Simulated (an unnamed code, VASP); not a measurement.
Two plane-wave programs on MgO2

```
CELL_PARAMETERS angstrom
1.61539 0.93265 3.51712
-1.61539 0.93265 3.51712
0.00000 -1.86529 3.51712
ATOMIC_POSITIONS crystal
Mg 0.00000 0.00000 0.00000
O 0.57121 0.57121 0.57121
O 0.42879 0.42879 0.42879
```

Change from the starting cell: volume scaled by 1.02.

Alike in both runs: task single point; functional PBEsol; k mesh 10 × 10 × 10; occupations fermi-dirac, width 0.05 eV; no spin polarisation.

|  | VASP | unnamed code |
| --- | --- | --- |
| version | VASP 6.6.1 | unnamed code |
| potentials or method | VASP PAW PBE potentials, release 64 (Mg, O) | unnamed-code PAW |
| plane-wave cutoff (eV) | 520 | 420 |
| valence electrons in the cell | 14 | 22 |

|  | VASP | unnamed code | unnamed code less VASP |
| --- | --- | --- | --- |
| gap on the k mesh at the Fermi level (eV) | 2.09 | 2.11 | +0.025 |
| least direct gap on the mesh (eV) | 2.09 | 2.11 | +0.025 |
| pressure (GPa) | -7.3 | -7.1 | +0.21 |
| largest component of the traceless stress (GPa) | 2.13 | 3.11 | +0.978 |
| rms of the force components (eV/Å) | 0.102 | 0.184 | +0.0814 |

Atom by atom the forces differ by 0.081 eV/Å (rms over components). The two sets of potentials don't hold the same shells in valence.

Caveats: the PAW data sets were made with another functional, which shifts forces and pressure a little (VASP); the pressure holds a Pulay correction of +0.8 GPa for the finite cutoff (unnamed code); the PAW data sets come from PBE, with cores solved anew for the run's functional, which leaves a small shift of forces and pressure (unnamed code). A k mesh can miss the band edges.

Run times:

- unnamed code: 2 s of wall time on 1 thread of an Intel Xeon at 2.3 GHz, started by `dft run input.yaml --threads 1 --pin off --max-ram 3584MiB --backend cpu --events-out ev --progress --plain --runs-dir out`.

Each time is that of a single run on a host shared with other jobs, which can slow it. A time includes anything else that the run computed. The unnamed code was a development build.
